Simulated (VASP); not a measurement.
Level of theory: PBE GGA, VASP's PBE PAW potentials (set 64) (plane waves; VASP).

The input files of a VASP run:

POSCAR:
```
Ba(CuS)2
1.0
 -1.9509650000   1.9509650000   6.3250500000
  1.9509650000  -1.9509650000   6.3250500000
  1.9509650000   1.9509650000  -6.3250500000
Ba Cu S
1 2 2
Cartesian
  0.0000000000   0.0000000000   0.0000000000
  0.0000000000   1.9509650000   3.1625250000
  1.9509650000   0.0000000000   3.1625250000
 -0.0000000000   0.0000000000   8.1088406010
  0.0000000000  -0.0000000000   4.5412593990
```

File KPOINTS:
```
Regular mesh
0
G
 6 6 6
0 0 0
```

**INCAR**
```
GGA = PE
LMAXMIX = 4
ALGO = Normal
PREC = Accurate
SIGMA = 0.05   # width (eV)
LWAVE = .False.
EDIFF = 1E-6   # SCF stop (eV)
SYSTEM = Ba(CuS)2
ENCUT = 400
LASPH = .True.
LREAL = .False.   # projection in real space or not
ISIF = 2
ISMEAR = 0
LCHARG = .False.
NELM = 100   # most electronic steps
```

POTCAR, in this order: Ba_sv Cu S (PBE.64 set). Program: vasp_std.

What VASP printed:

### OUTCAR
```
 ion  position               nearest neighbor table
   1  0.000  0.000  0.000-   4 3.29   4 3.29   5 3.29   4 3.29   5 3.29   5 3.29   4 3.29   5 3.29
                             2 3.72   3 3.72   2 3.72   3 3.72   2 3.72   2 3.72   3 3.72   3 3.72
   2  0.750  0.250  0.500-   5 2.39   4 2.39   5 2.39   4 2.39   3 2.76   3 2.76   3 2.76   3 2.76
                             1 3.72   1 3.72   1 3.72   1 3.72
   3  0.250  0.750  0.500-   5 2.39   4 2.39   5 2.39   4 2.39   2 2.76   2 2.76   2 2.76   2 2.76
                             1 3.72   1 3.72   1 3.72   1 3.72
   4  0.641  0.641  0.000-   3 2.39   2 2.39   2 2.39   3 2.39   1 3.29   1 3.29   1 3.29   1 3.29
  LATTYP: Found a body centered tetragonal cell.
 ALAT       =     3.9019300000
 C/A-ratio  =     3.2420110048
 Subroutine PRICEL returns:
 Original cell was already a primitive cell.
 Subroutine GETGRP returns: Found 16 space group operations
The static configuration has the point symmetry D_4h.
The dynamic configuration has the point symmetry D_4h.
 Subroutine INISYM returns: Found 16 space group operations
 Subroutine IBZKPT returns following result:
 Found     30 irreducible k-points:

 Following reciprocal coordinates:
            Coordinates               Weight
  0.000000  0.000000  0.000000      1.000000
  0.166667  0.000000 -0.000000      8.000000
  0.333333  0.000000 -0.000000      8.000000
  0.500000  0.000000 -0.000000      4.000000
  0.166667  0.166667 -0.000000      8.000000
  0.333333  0.166667 -0.000000     16.000000
  0.500000  0.166667 -0.000000     16.000000
 -0.333333  0.166667  0.000000     16.000000
 -0.166667  0.166667  0.000000      4.000000
  0.333333  0.333333 -0.000000      8.000000
  0.500000  0.333333 -0.000000     16.000000
 -0.333333  0.333333  0.000000      4.000000
  0.500000  0.500000 -0.000000      2.000000
  0.166667  0.166667  0.166667      8.000000
  0.333333  0.166667  0.166667      8.000000
 -0.166667  0.166667  0.166667      4.000000
  0.333333  0.333333  0.166667      4.000000
 -0.333333  0.333333  0.166667      8.000000
 -0.166667  0.333333  0.166667      8.000000
  0.500000  0.500000  0.166667      4.000000
 -0.333333  0.500000  0.166667     16.000000
 -0.166667  0.500000  0.166667      8.000000
 -0.333333 -0.333333  0.166667      8.000000
 -0.166667 -0.333333  0.166667      8.000000
 -0.166667 -0.166667  0.166667      2.000000
 -0.333333  0.333333  0.333333      4.000000
  0.500000  0.500000  0.333333      4.000000
 -0.333333  0.500000  0.333333      8.000000
 -0.333333 -0.333333  0.333333      2.000000
  0.500000  0.500000  0.500000      1.000000
   k-points           NKPTS =     30   k-points in BZ     NKDIM =     30   number of bands    NBANDS=     26
   number of dos      NEDOS =    301   number of ions     NIONS =      5
   total plane-waves  NPLWV = 110592
   dimension x,y,z NGX =    48 NGY =   48 NGZ =   48
   dimension x,y,z NGXF=    96 NGYF=   96 NGZF=   96
   ions per type =               1   2   2
   PREC   = accura    normal or accurate (medium, high low for compatibility)
   ISTART =      0    job   : 0-new  1-cont  2-samecut
   ICHARG =      2    charge: 1-file 2-atom 10-const
   ISPIN  =      1    spin polarized calculation?
   LNONCOLLINEAR =      F non collinear calculations
   LSORBIT =      F    spin-orbit coupling
   INIWAV =      1    electr: 0-lowe 1-rand  2-diag
   ENCUT  =  400.0 eV  29.40 Ry    5.42 a.u.  11.25 11.25 11.25*2*pi/ulx,y,z
   NELM   =    100;   NELMIN=  2; NELMDL= -5     # of ELM steps
   EDIFF  = 0.1E-05   stopping-criterion for ELM
   LREAL  =      F    real-space projection
   NLSPLINE    = F    spline interpolate recip. space projectors
   LMAXMIX     =    4 max onsite mixed and CHGCAR
   VOSKOWN=      0    Vosko Wilk Nusair interpolation
   EDIFFG = 0.1E-04   stopping-criterion for IOM
   NSW    =      0    number of steps for IOM
   NBLOCK =      1;   KBLOCK =      1    inner block; outer block
...
```

### OSZICAR
```
       N       E                     dE             d eps       ncg     rms          rms(c)
DAV:   1     0.358213809380E+03    0.35821E+03   -0.16678E+04  1560   0.162E+03
DAV:   2     0.191688780174E+02   -0.33904E+03   -0.33156E+03  1604   0.371E+02
DAV:   3    -0.228189980091E+02   -0.41988E+02   -0.41158E+02  2312   0.146E+02
DAV:   4    -0.249587943559E+02   -0.21398E+01   -0.21250E+01  2704   0.326E+01
DAV:   5    -0.249968892537E+02   -0.38095E-01   -0.37931E-01  2272   0.380E+00    0.163E+01
DAV:   6    -0.267784257031E+02   -0.17815E+01   -0.10163E+02  2456   0.171E+02    0.147E+01
DAV:   7    -0.222492058969E+02    0.45292E+01   -0.18117E+01  1988   0.105E+02    0.659E+00
DAV:   8    -0.221884667812E+02    0.60739E-01   -0.58532E+00  2560   0.396E+01    0.282E+00
DAV:   9    -0.221890918617E+02   -0.62508E-03   -0.56043E-01  2680   0.902E+00    0.101E+00
DAV:  10    -0.221945950623E+02   -0.55032E-02   -0.39764E-02  2432   0.191E+00    0.925E-01
DAV:  11    -0.221921868096E+02    0.24083E-02   -0.27585E-03  2694   0.935E-01    0.760E-01
DAV:  12    -0.221877124644E+02    0.44743E-02   -0.25418E-02  2488   0.327E+00    0.177E-01
DAV:  13    -0.221880688876E+02   -0.35642E-03   -0.43370E-03  2396   0.385E-01    0.141E-01
DAV:  14    -0.221880485971E+02    0.20290E-04   -0.71085E-05  2592   0.818E-02    0.957E-02
DAV:  15    -0.221879918357E+02    0.56761E-04   -0.19033E-04  2856   0.170E-01    0.407E-02
DAV:  16    -0.221879919658E+02   -0.13012E-06   -0.43939E-05  2366   0.503E-02    0.311E-02
DAV:  17    -0.221879893187E+02    0.26471E-05   -0.13809E-05  2400   0.399E-02    0.107E-02
DAV:  18    -0.221879893424E+02   -0.23716E-07   -0.33421E-06  1406   0.345E-02
   1 F= -.22187989E+02 E0= -.22187989E+02  d E =-.131620E-10
```

### OUTCAR
```
------------------------ aborting loop because EDIFF is reached ----------------------------------------
  FORCE on cell =-STRESS in cart. coord.  units (eV):
  Direction    XX          YY          ZZ          XY          YZ          ZX
  --------------------------------------------------------------------------------------
  Total        0.8729627      0.8729627      0.5291306      0.0000000      0.0000000     -0.0000000
  in kB       14.5239039     14.5239039      8.8034021      0.0000000      0.0000000     -0.0000000
  external PRESSURE =      12.6170700 kB  Pullay stress =       0.0000000 kB
  volume of cell :       96.30
      direct lattice vectors                 reciprocal lattice vectors
    -1.950965000  1.950965000  6.325050000     0.000000000  0.256283429  0.079050758
     1.950965000 -1.950965000  6.325050000     0.256283429  0.000000000  0.079050758
     1.950965000  1.950965000 -6.325050000     0.256283429  0.256283429  0.000000000
 POSITION                                       TOTAL-FORCE (eV/Angst)
 -----------------------------------------------------------------------------------
      0.00000      0.00000      0.00000         0.000000      0.000000     -0.000000
      0.00000      1.95097      3.16253         0.000000      0.000000     -0.000000
      1.95097      0.00000      3.16253         0.000000      0.000000     -0.000000
      0.00000      0.00000      8.10884        -0.000000     -0.000000     -0.225714
      0.00000      0.00000      4.54126        -0.000000     -0.000000      0.225714
 -----------------------------------------------------------------------------------
    total drift:                                0.000000     -0.000000      0.000000
  FREE ENERGIE OF THE ION-ELECTRON SYSTEM (eV)
  ---------------------------------------------------
  free  energy   TOTEN  =       -22.1879893424 eV

  energy  without entropy=      -22.1879893424  energy(sigma->0) =      -22.18798934
```
(Selected blocks of OUTCAR.)

The structure comes from a computed database's BaCu2S2 entry (I4/mmm); how it stands against other phases isn't given here. The cell was not relaxed at this level.
